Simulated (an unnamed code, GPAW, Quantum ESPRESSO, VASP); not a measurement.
Code comparison for Cu (Fm-3m, 1 atom in the cell)

Self-consistent single point.

```
Cu
1.0
    0.00000     1.80500     1.80500
    1.80500     0.00000     1.80500
    1.80500     1.80500     0.00000
Cu
1
Direct
  0.00000   0.00000   0.00000
```

All programs got the same cell, k-point mesh and kind of occupations (in the unnamed code's words: kpoints.mp_grid.grid = 21 21 21; scf.occupations.method = gaussian; scf.occupations.width = 0.2 eV); potentials, basis and cutoffs are each program's usual ones.

```json
[
 {"code": "Quantum ESPRESSO", "model": "PBE, SSSP 1.1.2 efficiency (PBE) pseudopotentials", "pressure (GPa)": "1.15", "cutoff": "50 Ry"},
 {"code": "unnamed code", "model": "PBE, default PAW files", "pressure (GPa)": "2.24", "cutoff": "default"},
 {"code": "VASP", "model": "PBE, VASP's PBE PAW potentials (set 64)", "pressure (GPa)": "0.06", "cutoff": "300 eV"},
 {"code": "GPAW", "model": "PBE, GPAW PAW datasets PBE (gpaw-data 1.0.1)", "pressure (GPa)": "3.12", "cutoff": "800 eV"}
]
```

The spread over the programs that give each value: pressure within 3.06 GPa.

The starting cell has typed, rounded lattice constants, without a prior relaxation at this level. On the unnamed code's run: Spin polarisation is off.

Problem. Why do the programs differ, and what cannot be compared?

Solution. Differences of this kind can come from the potentials, where these differ, and from what each basis and cutoff leave unconverged. The valence holds different numbers of electrons (Quantum ESPRESSO 19, the unnamed code 19, VASP 11, GPAW 11). The zero of total energies and Fermi levels follows the potentials and each program's conventions, so they are not compared here. The unnamed code's pressure is given at a fixed set of plane waves, as the other plane-wave codes print theirs; with its correction for the finite basis it is 2.37 GPa. In the pressure, VASP (by 1.63) and GPAW (by 1.43) lie more than 1 GPa from the median of the plane-wave programs.

VASP's run is marked for a possible Pulay error in its stress at this cutoff; no cutoff test was made.

Left out of this page: ABINIT, Elk and SIESTA (not drawn, or without a comparable value); FLEUR (with a known weakness of the program).

Keys are those of the unnamed code.
